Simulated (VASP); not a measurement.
# TiCl2 in VASP: further runs, part 2 of 2

VASP 6.6.1. The steps go on from the part before.

### Step 3. Single point, PBE+U, collinear spin

INCAR

```
  PREC = Accurate
  ENCUT = 500
  EDIFF = 1E-6
  ISMEAR = -1
  SIGMA = 0.05
  LREAL = False
  LASPH = True
  NELM = 200
  ALGO = Normal
  ISIF = 2
  LWAVE = False
  LCHARG = False
  ISPIN = 2
  MAGMOM = 1 -1 0 0 0 0
  LORBIT = 11
  LMAXMIX = 4
  LDAU = True
  LDAUTYPE = 2
  LDAUL = 2 -1
  LDAUU = 4 0
  LDAUJ = 0 0
  LDAUPRINT = 1
  GGA = PE
  NBANDS = 39
  GGA_COMPAT = False
```

KPOINTS

```
regular mesh
0
Gamma
  6 6 3
```

POSCAR

```
TiCl2
1.0
    0.0000000000      3.2224112221      3.2224112221
    3.2224112221      0.0000000000      3.2224112221
    6.4448224442      6.4448224442      0.0000000000
Ti Cl
2 4
Direct
    1.0000000000      0.0000000000      0.0000000000
    1.0000000000      0.0000000000      0.5000000000
    0.2500000000      0.2500000000      0.1250000000
    0.7500000000      0.7500000000      0.3750000000
    0.2500000000      0.2500000000      0.6250000000
    0.7500000000      0.7500000000      0.8750000000
```

Potentials or basis: VASP PAW PBE potentials, release 64 (Ti_sv, Cl).

On the command line:

```bash
$ cat potpaw_PBE.64/Ti_sv/POTCAR potpaw_PBE.64/Cl/POTCAR > POTCAR
$ mpirun -np 1 vasp_std > vasp.out
```

OUTCAR:

```text
PREC = Accurate
   ENCUT = 500
   EDIFF = 1E-6
   ISMEAR = -1
   LREAL = False
   LASPH = True
   NELM = 200
   ISIF = 2
   ISPIN = 2
   LORBIT = 11
   GGA = PE

 ion  position               nearest neighbor table
   1  0.000  0.000  0.000-   6 2.79   6 2.79   3 2.79   4 2.79   5 2.79   6 2.79   3 2.79   3 2.79

   2  0.000  0.000  0.500-   4 2.79   4 2.79   3 2.79   4 2.79   5 2.79   6 2.79   5 2.79   5 2.79

   3  0.250  0.250  0.125-   1 2.79   1 2.79   1 2.79   2 2.79
   4  0.750  0.750  0.375-   1 2.79   2 2.79   2 2.79   2 2.79
   5  0.250  0.250  0.625-   2 2.79   2 2.79   1 2.79   2 2.79
   6  0.750  0.750  0.875-   1 2.79   2 2.79   1 2.79   1 2.79

  LATTYP: Found a trigonal (rhomboedric) cell.
 ALAT       =     7.8932632356
 COS(alpha) =     0.8333333333

  Lattice vectors:

 A1 = (   6.4448224442,   3.2224112221,  -3.2224112221)
 A2 = (   3.2224112221,   3.2224112221,  -6.4448224442)
 A3 = (   3.2224112221,   6.4448224442,  -3.2224112221)

Analysis of symmetry for initial positions (statically):
=====================================================================
[... 1631 lines left out ...]
  Total       -0.5179231     -0.5179231     -0.5179231      0.0201475     -0.0201475     -0.0201475
  in kB       -6.1997328     -6.1997328     -6.1997328      0.2411727     -0.2411727     -0.2411727
  external PRESSURE =      -6.1997328 kB  Pullay stress =       0.0000000 kB

 VOLUME and BASIS-vectors are now :
 -----------------------------------------------------------------------------
  energy-cutoff  :      500.00
  volume of cell :      133.85
      direct lattice vectors                 reciprocal lattice vectors
     0.000000000  3.222411222  3.222411222    -0.155163313  0.155163313  0.155163313
     3.222411222  0.000000000  3.222411222     0.155163313 -0.155163313  0.155163313
     6.444822444  6.444822444  0.000000000     0.077581656  0.077581656 -0.077581656

 POSITION                                       TOTAL-FORCE (eV/Angst)
 -----------------------------------------------------------------------------------
      0.00000      0.00000      0.00000        -0.000000      0.000000     -0.000000
      3.22241      3.22241      0.00000        -0.000000      0.000000     -0.000000
      1.61121      1.61121      1.61121        -0.004366     -0.004366      0.004366
      4.83362      4.83362      4.83362         0.004366      0.004366     -0.004366
      4.83362      4.83362      1.61121        -0.004366     -0.004366      0.004366
      8.05603      8.05603      4.83362         0.004366      0.004366     -0.004366
 -----------------------------------------------------------------------------------
    total drift:                               -0.000000      0.000000      0.000000

  FREE ENERGIE OF THE ION-ELECTRON SYSTEM (eV)
  ---------------------------------------------------
  free  energy   TOTEN  =       -27.6160559946 eV

  energy  without entropy=      -27.6160559945  energy(sigma->0) =      -27.61605599

 total charge

# of ion       s       p       d       tot
------------------------------------------
    1        2.080   6.010   1.914  10.004
    2        2.080   6.010   1.914  10.004
    3        1.597   3.563   0.000   5.160
    4        1.597   3.563   0.000   5.160
    5        1.597   3.563   0.000   5.160
    6        1.597   3.563   0.000   5.160
--------------------------------------------------
tot         10.547  26.274   3.828  40.649

 magnetization (x)

# of ion       s       p       d       tot
------------------------------------------
    1        0.010   0.008   1.699   1.717
    2       -0.010  -0.008  -1.699  -1.717
    3       -0.000  -0.010   0.000  -0.011
    4        0.000   0.010   0.000   0.011
    5        0.000   0.010   0.000   0.011
    6       -0.000  -0.010   0.000  -0.011
--------------------------------------------------
tot          0.000   0.000   0.000   0.000
```

Run time: 6.5 min. Hardware: 1 thread of Intel Xeon 8259CL, shared host; peak memory 0.41 GiB.

Results:

| Item | Value |
| --- | --- |
| Free energy | -27.6161 eV |
| Pressure | -0.6 GPa |
| Band gap on the k mesh | 3.60 eV |
| Net moment | 0.00 μB per cell |
| Site moments | Ti +1.72, -1.72; Cl -0.01, +0.01 (each value once) μB |
| Valence electrons inside the program's atomic spheres | Ti 10.00; Cl 5.16 |

Eigenvalues of the final occupation matrices:
```csv
site,spin,trace,eigenvalues
site 1 d,1,1.82,0.04 0.04 0.04 0.85 0.85
site 1 d,2,0.11,0.00 0.00 0.03 0.03 0.03
site 2 d,1,0.11,0.00 0.00 0.03 0.03 0.03
site 2 d,2,1.82,0.04 0.04 0.04 0.85 0.85
```

Caveat: an odd mesh through Γ misses points on the zone boundary, where band edges can lie.

### Step 4. Single point, PBE+U, collinear spin

INCAR

```
  ALGO = Normal
  EDIFF = 1E-6
  ENCUT = 500
  GGA = PE
  GGA_COMPAT = False
  ISIF = 2
  ISMEAR = 0
  ISPIN = 2
  LASPH = True
  LCHARG = False
  LDAU = True
  LDAUJ = 0 0
  LDAUL = 2 -1
  LDAUPRINT = 1
  LDAUTYPE = 2
  LDAUU = 4 0
  LMAXMIX = 4
  LORBIT = 11
  LREAL = False
  LWAVE = False
  MAGMOM = 1 -1 0 0 0 0
  NBANDS = 39
  NELM = 200
  PREC = Accurate
  SIGMA = 0.02
```

KPOINTS

```
k-points
0
Gamma
  6 6 3
```

POSCAR

```
TiCl2
1.0
    0.0000000000      3.2231549541      3.2231549541
    3.2231549541      0.0000000000      3.2231549541
    6.4479859013      6.4479859013     -0.0016759932
Ti Cl
2 4
Direct
    1.0000000000      0.0000000000      0.0000000000
    1.0000000000      0.0000000000      0.5000000000
    0.2501597709      0.2501597709      0.1247603436
    0.7498402291      0.7498402291      0.3752396564
    0.2501597709      0.2501597709      0.6247603436
    0.7498402291      0.7498402291      0.8752396564
```

On the command line:

```bash
$ cat potpaw_PBE.64/Ti_sv/POTCAR potpaw_PBE.64/Cl/POTCAR > POTCAR
$ mpirun -np 1 vasp_std > vasp.out
```

Wall time 5.9 min (1 thread of Intel Xeon 8259CL, shared host); peak memory 0.41 GiB.

Results (log left out):

| Item | Value |
| --- | --- |
| Free energy | -27.6156 eV |
| Pressure | -0.7 GPa |
| Largest force | 0.004 eV/Å |
| Band gap on the k mesh | 3.60 eV |
| Net moment | 0.00 μB per cell |
| Site moments | Ti +1.72, -1.72; Cl -0.01, +0.01 (each value once) μB |
| Valence electrons inside the program's atomic spheres | Ti 10.00; Cl 5.16 |

Forces on the atoms (eV/Å):
```
Ti   0.000  0.000  0.000
Ti   0.000  0.000  0.000
Cl   0.002  0.002 -0.002
Cl  -0.002 -0.002  0.002
Cl   0.002  0.002 -0.002
Cl  -0.002 -0.002  0.002
```

Levels at points of the mesh, in eV from the valence-band top:
Spin up:
```
           k point  band 24  band 25  band 26  band 27  band 28  band 29
(0.00, 0.00, 0.00)    -1.87    -0.18    -0.17     3.60     3.95     4.18
(0.50, 0.00, 0.00)    -1.16    -0.09    -0.04     3.66     3.77     4.02
```
Spin down:
```
           k point  band 22  band 23  band 24  band 25  band 26  band 27  band 28  band 29  band 30  band 31
(0.00, 0.00, 0.00)    -1.87    -1.87    -1.87    -0.18    -0.17     3.60     3.95     4.18     4.18     4.85
(0.50, 0.00, 0.00)    -1.76    -1.76    -1.16    -0.09    -0.04     3.66     3.77     4.02     4.06     4.61
```

Eigenvalues of the final occupation matrices:
```tsv
site	spin	trace	eigenvalues
site 1 d	1	1.82	0.04 0.04 0.04 0.85 0.85
site 1 d	2	0.11	0.00 0.00 0.03 0.03 0.03
site 2 d	1	0.11	0.00 0.00 0.03 0.03 0.03
site 2 d	2	1.82	0.04 0.04 0.04 0.85 0.85
```

Caveat: an odd mesh through Γ misses points on the zone boundary, where band edges can lie.

### Step 5. Overview

| cell | smearing | gap on the mesh (eV) | pressure (GPa) | moment (μB) |
| --- | --- | --- | --- | --- |
| a = 4.557, b = 4.557, c = 9.114 Å, angles 60.0°, 6 atoms | gaussian 0.02 eV | 3.60 | -0.6 | 0.00 |
| a = 4.557, b = 4.557, c = 9.114 Å, angles 60.0°, 6 atoms | fermi-dirac 0.05 eV | 3.60 | -0.6 | 0.00 |
| a = 4.558, b = 4.558, c = 9.119 Å, angles 60.0°, 6 atoms | gaussian 0.02 eV | 3.60 | -0.7 | 0.00 |

Alike in all rows: task single point; level PBE+U; potentials or basis VASP PAW PBE potentials, release 64 (Ti_sv, Cl); spin collinear; Ti d U = 4.0 eV; k mesh 6 × 6 × 3; cutoff (eV) 500.

Caveats: an odd mesh through Γ misses points on the zone boundary, where band edges can lie.

Total energies depend on the potentials used, so only differences within one code and one set of settings carry meaning.
